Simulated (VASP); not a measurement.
# LaTe (R-3m) in VASP: further runs

The runs below take LaTe through single point, relaxation of volume and atoms at fixed shape, with PBEsol.

Program: VASP 6.6.1. These are calculated values, not measurements. Logs are shortened: lines on timing, memory, paths and dates and some standing lists are left out, and cuts for length are marked.

## (1) The cell of the first run

Symmetry: R-3m, No. 166, trigonal system. The conventional cell has a = 4.740 Å, b = 4.740 Å, c = 9.287 Å, α = 90.00°, β = 90.00°, γ = 120.00°. La (site symmetry -3m) has 6 Te at 3.14 Å within 4.1 Å. Te (site symmetry -3m) has 6 La at 3.14 Å within 4.1 Å.

## (2) Single point, PBEsol

Input file INCAR:

```
PREC = Accurate
ENCUT = 520
EDIFF = 1E-6
ISMEAR = 0
SIGMA = 0.05
LREAL = F
LASPH = T
NELM = 100
ALGO = Normal
ISIF = 2
LWAVE = F
LCHARG = T
GGA = PS
LELF = T
LVHAR = T
NBANDS = 16
```

Input file KPOINTS:

```
Automatic mesh
0
Gamma
  14 14 14
```

Input file POSCAR:

```
LaTe
1.0
    2.3700070491     -1.3683242078      3.0958074954
    0.0000000000      2.7366484156      3.0958074954
   -2.3700070491     -1.3683242078      3.0958074954
La Te
1 1
Direct
    0.0000000000      0.0000000000      0.0000000000
    0.5000000000      0.5000000000      0.5000000000
```

Potentials or basis: VASP PAW PBE potentials, release 64 (La, Te).

Launch:

```sh
> cat potpaw_PBE.64/La/POTCAR potpaw_PBE.64/Te/POTCAR > POTCAR
> mpirun -np 1 vasp_std > vasp.out
```

OUTCAR:

```text
PREC = Accurate
   ENCUT = 520
   EDIFF = 1E-6
   ISMEAR = 0
   LREAL = F
   LASPH = T
   NELM = 100
   ISIF = 2
   GGA = PS

 ion  position               nearest neighbor table
   1  0.000  0.000  0.000-   2 3.14   2 3.14   2 3.14   2 3.14   2 3.14   2 3.14
   2  0.500  0.500  0.500-   1 3.14   1 3.14   1 3.14   1 3.14   1 3.14   1 3.14

  LATTYP: Found a trigonal (rhomboedric) cell.
 ALAT       =     4.1319811954
 COS(alpha) =     0.3420201433

  Lattice vectors:

 A1 = (   2.3700070491,  -1.3683242078,   3.0958074954)
 A2 = (   0.0000000000,   2.7366484156,   3.0958074954)
 A3 = (  -2.3700070491,  -1.3683242078,   3.0958074954)

Analysis of symmetry for initial positions (statically):
=====================================================================
 Subroutine PRICEL returns:
 Original cell was already a primitive cell.

 Routine SETGRP: Setting up the symmetry group for a
 trigonal (rhombohedral) supercell.

 Subroutine GETGRP returns: Found 12 space group operations
 (whereof 12 operations were pure point group operations)
 out of a pool of 12 trial point group operations.

The static configuration has the point symmetry D_3d.

Analysis of symmetry for dynamics (positions and initial velocities):
=====================================================================
 Subroutine PRICEL returns:
 Original cell was already a primitive cell.

 Routine SETGRP: Setting up the symmetry group for a
 trigonal (rhombohedral) supercell.

 Subroutine GETGRP returns: Found 12 space group operations
 (whereof 12 operations were pure point group operations)
 out of a pool of 12 trial point group operations.

The dynamic configuration has the point symmetry D_3d.

 Subroutine INISYM returns: Found 12 space group operations
 (whereof 12 operations are pure point group operations),
 and found     1 'primitive' translations

----------------------------------------------------------------------------------------

                                     Primitive cell

  volume of cell :      60.2371

  direct lattice vectors                    reciprocal lattice vectors
     2.370007049 -1.368324208  3.095807495     0.210969837 -0.121803492  0.107672500
     0.000000000  2.736648416  3.095807495     0.000000000  0.243606984  0.107672500
[... 82 lines left out ...]
   LASPH  =      T    aspherical Exc in radial PAW
   ENCUT  =  520.0 eV  38.22 Ry    6.18 a.u.   7.68  7.68  7.68*2*pi/ulx,y,z
   NELM   =    100;   NELMIN=  2; NELMDL= -5     # of ELM steps
   EDIFF  = 0.1E-05   stopping-criterion for ELM
   LREAL  =      F    real-space projection
   EDIFFG = 0.1E-04   stopping-criterion for IOM
   NSW    =      0    number of steps for IOM
   IBRION =     -1    ionic relax: 0-MD 1-quasi-New 2-CG
   NFREE  =      0    steps in history (QN), initial steepest desc. (CG)
   ISIF   =      2    stress and relaxation
   ISYM   =      2    0-nonsym 1-usesym 2-fastsym
   POTIM  = 0.5000    time-step for ionic-motion
   TEBEG  =    0.0;   TEEND  =   0.0 temperature during run
   PSTRESS=    0.0 pullay stress
   NELECT =      17.0000    total number of electrons
   NUPDOWN=      -1.0000    fix difference up-down
   EMIN   =  10.00;   EMAX   =-10.00  energy-range for DOS
   EFERMI =   0.00;   METHOD = LEGACY
   ISMEAR =     0;   SIGMA  =   0.05  broadening in eV -4-tet -1-fermi 0-gaus
   EFERMI_NEDOS =   21; number of points for ismear=-14 and -15
   IALGO  =     38    algorithm
   IMIX   =      4    mixing-type and parameters
     AMIX     =   0.40;   BMIX     =  1.00
     AMIX_MAG =   1.60;   BMIX_MAG =  1.00
  volume/ion in A,a.u.               =      30.12       203.25
  Fermi-wavevector in a.u.,A,eV,Ry     =   1.073832  2.029249 15.689097  1.153116
  Thomas-Fermi vector in A             =   2.209643
   LORBIT       =      0    0 simple, 1 ext, 2 COOP (PROOUT), +10 PAW based schemes
   GGA     = PS    functional components
   LHFCALC =     F    Hartree Fock is set to
   AEXX    =    0.0000 exact exchange contribution
   IVDW    =     0    specifies the selected vdW correction
   LEPSILON=     F    determine dielectric tensor
   LRPA    =     F    only Hartree local field effects (RPA)
 non-spin polarized calculation
 Gauss-broadening in eV      SIGMA  =   0.05
  energy-cutoff  :      520.00
  volume of cell :       60.24
 maximum number of plane-waves:      1645
   NGX = 15   NGY = 15   NGZ = 15

 number of electron      17.0000000 magnetization

 Free energy of the ion-electron system (eV)
  ---------------------------------------------------
  ext. energy  EPLUGINS =         0.00000000
  ---------------------------------------------------
  free energy    TOTEN  =       -11.90102599 eV

  energy without entropy =      -11.90001660  energy(sigma->0) =      -11.90052130

 E-fermi :   9.2081     XC(G=0): -10.1371

 val. band max:        9.1997846602   @ k =   0.2857   0.1429   0.1429
 cond. band min:       9.2101480112   @ k =  -0.3571   0.2857   0.0000
 fundamental gap:      0.0103633510
 Fermi energy:         9.2081004025

 k-point     1 :       0.0000    0.0000    0.0000
  band No.  band energies     occupation
      1     -23.9094      2.00000
      2      -7.6255      2.00000
      3      -7.6255      2.00000
      4      -7.4288      2.00000
      5      -3.2493      2.00000
      6       7.0223      2.00000
[... 433 lines left out ...]
      3      -7.6457      2.00000
      4      -7.5231      2.00000
      5      -2.5352      2.00000
      6       4.8630      2.00000
[... 8 lines left out ...]
     15      11.0967      0.00000
     16      11.1741      0.00000

 [... further k-points ...]

------------------------ aborting loop because EDIFF is reached ----------------------------------------

  FORCE on cell =-STRESS in cart. coord.  units (eV):
  Direction    XX          YY          ZZ          XY          YZ          ZX
  --------------------------------------------------------------------------------------
  -------------------------------------------------------------------------------------
  Total        1.2665126      1.2665126      2.4060746      0.0000000      0.0000000      0.0000000
  in kB       33.6865288     33.6865288     63.9964408      0.0000000      0.0000000      0.0000000
  external PRESSURE =      43.7898328 kB  Pullay stress =       0.0000000 kB

 VOLUME and BASIS-vectors are now :
 -----------------------------------------------------------------------------
  energy-cutoff  :      520.00
  volume of cell :       60.24
      direct lattice vectors                 reciprocal lattice vectors
     2.370007049 -1.368324208  3.095807495     0.210969837 -0.121803492  0.107672500
     0.000000000  2.736648416  3.095807495     0.000000000  0.243606984  0.107672500
    -2.370007049 -1.368324208  3.095807495    -0.210969837 -0.121803492  0.107672500

 POSITION                                       TOTAL-FORCE (eV/Angst)
 -----------------------------------------------------------------------------------
      0.00000      0.00000      0.00000         0.000000     -0.000000      0.000000
      0.00000      0.00000      4.64371        -0.000000      0.000000     -0.000000
 -----------------------------------------------------------------------------------
    total drift:                               -0.000000      0.000000     -0.000000

  FREE ENERGIE OF THE ION-ELECTRON SYSTEM (eV)
  ---------------------------------------------------
  free  energy   TOTEN  =       -11.9010259930 eV

  energy  without entropy=      -11.9000166020  energy(sigma->0) =      -11.90052130
```

OSZICAR:

```text
N       E                     dE             d eps       ncg     rms          rms(c)
DAV:   1     0.134647285420E+03    0.13465E+03   -0.58225E+03  9296   0.128E+03
DAV:   2     0.280247591666E+01   -0.13184E+03   -0.11826E+03 11504   0.194E+02
DAV:   3    -0.111656128111E+02   -0.13968E+02   -0.13615E+02 13072   0.970E+01
DAV:   4    -0.119451998374E+02   -0.77959E+00   -0.77140E+00 16256   0.179E+01
DAV:   5    -0.119662581882E+02   -0.21058E-01   -0.21044E-01 11944   0.262E+00    0.411E+00
DAV:   6    -0.119142522701E+02    0.52006E-01   -0.94308E-02 15984   0.311E+00    0.260E+00
DAV:   7    -0.118987617955E+02    0.15490E-01   -0.35789E-02 14184   0.155E+00    0.475E-01
DAV:   8    -0.118998761755E+02   -0.11144E-02   -0.76257E-03 15632   0.642E-01    0.165E-01
DAV:   9    -0.119007484264E+02   -0.87225E-03   -0.34974E-03 13784   0.414E-01    0.734E-02
DAV:  10    -0.119008698036E+02   -0.12138E-03   -0.70068E-04 17816   0.163E-01    0.517E-02
DAV:  11    -0.119010079660E+02   -0.13816E-03   -0.64404E-04 10656   0.161E-01    0.165E-02
DAV:  12    -0.119010149337E+02   -0.69676E-05   -0.53144E-05 17784   0.651E-02    0.163E-02
DAV:  13    -0.119010255913E+02   -0.10658E-04   -0.76510E-05 11528   0.547E-02    0.209E-03
DAV:  14    -0.119010259930E+02   -0.40176E-06   -0.57947E-06 13984   0.194E-02
   1 F= -.11901026E+02 E0= -.11900521E+02  d E =-.100939E-02
```

It took 2.4 min on 1 thread of AMD EPYC 9R45 (Zen 5), shared host; peak memory 0.43 GiB.

Results:

```yaml
Free_energy: -11.9010 eV
Pressure: 4.4 GPa
```

Stress tensor (GPa, compression positive):
```
3.37 0.00 0.00
0.00 3.37 0.00
0.00 0.00 6.40
```

Caveat: the PAW data sets were made with another functional, which shifts forces and pressure a little; spin-orbit coupling is left out, which moves the levels of the heavy elements.

## (3) Relaxation of volume and atoms at fixed shape, PBEsol, target pressure 4.4 GPa, at which the enthalpy is minimised

This run uses another cell than the first one, of 30.42 Å³/atom, 1.010 times its volume.

Input file INCAR:

```
ALGO = Normal
EDIFF = 1E-7
EDIFFG = -0.005
ENCUT = 600
GGA = PS
IBRION = 2
ISIF = 8
ISMEAR = 0
LASPH = True
LCHARG = False
LREAL = False
LWAVE = False
NELM = 100
NSW = 80
PREC = Accurate
PSTRESS = 44.0
SIGMA = 0.05
```

Input file KPOINTS:

```
k-points
0
Gamma
  14 14 14
```

Input file POSCAR:

```
LaTe
1.0
    2.3778013017     -1.3728242216      3.1059886911
    0.0000000000      2.7456484432      3.1059886911
   -2.3778013017     -1.3728242216      3.1059886911
La Te
1 1
Direct
    0.0000000000      0.0000000000      0.0000000000
    0.5000000000      0.5000000000      0.5000000000
```

Potentials or basis: VASP PAW PBE potentials, release 64 (La, Te).

Launch:

```sh
> cat potpaw_PBE.64/La/POTCAR potpaw_PBE.64/Te/POTCAR > POTCAR
> mpirun -np 1 vasp_std > vasp.out
```

Wall time 7.7 min (1 thread of AMD EPYC 9R45 (Zen 5), shared host); peak memory 0.49 GiB.

Results (log left out):

```
Free energy                                            : -11.9011 eV
Relaxed volume                                         : 30.11 Å³/atom
Relaxed cell                                           : a = 4.132 Å, b = 4.132 Å, c = 4.132 Å, α = 70.00°, β = 70.00°, γ = 70.00°
Space group after relaxing (to 0.05 Å)                 : R-3m (No. 166)
Energy change on relaxing (the enthalpy is what falls) : +7.5 meV/atom
Ionic steps                                            : 3
Pressure after relaxing                                : 4.4 GPa
```

Stress tensor (GPa, compression positive):
```
3.39 0.00 0.00
0.00 3.39 0.00
0.00 0.00 6.42
```

The path:
| step | energy change (eV) | largest force (eV/Å) | pressure (GPa) | volume (Å³) |
| --- | --- | --- | --- | --- |
| 1 | 0.0000 | 0.0000 | 3.60 | 60.83 |
| 2 | 0.0369 | 0.0000 | 5.39 | 59.51 |
| 3 | 0.0151 | 0.0000 | 4.40 | 60.23 |

Final structure:
```cif
data_structure
_symmetry_space_group_name_H-M 'P 1'
_symmetry_Int_Tables_number 1
_cell_length_a 4.1318
_cell_length_b 4.1318
_cell_length_c 4.1318
_cell_angle_alpha 70.000
_cell_angle_beta 70.000
_cell_angle_gamma 70.000
_cell_volume 60.23
loop_
_atom_site_label
_atom_site_type_symbol
_atom_site_fract_x
_atom_site_fract_y
_atom_site_fract_z
_atom_site_occupancy
La1 La 0.00000 0.00000 0.00000 1
Te1 Te 0.50000 0.50000 0.50000 1
```

Levels at points of the mesh, in eV from the Fermi level:
```csv
k point,band 5,band 6,band 7,band 8,band 9,band 10,band 11,band 12
"(0.00, 0.00, 0.00)",-12.46,-2.19,-2.19,-1.60,-0.72,-0.72,1.06,1.13
"(0.50, 0.00, 0.00)",-11.00,-5.48,-4.03,-2.91,1.06,1.22,1.33,1.54
"(0.50, 0.50, 0.00)",-11.96,-3.66,-2.89,-2.01,-1.72,1.60,1.66,1.67
"(0.50, 0.50, 0.50)",-10.89,-5.45,-4.70,-4.70,1.17,1.49,1.49,1.91
```

Caveat: the cell is relaxed towards a set pressure, so the enthalpy falls and the energy may rise; the PAW data sets were made with another functional, which shifts forces and pressure a little; spin-orbit coupling is left out, which moves the levels of the heavy elements.
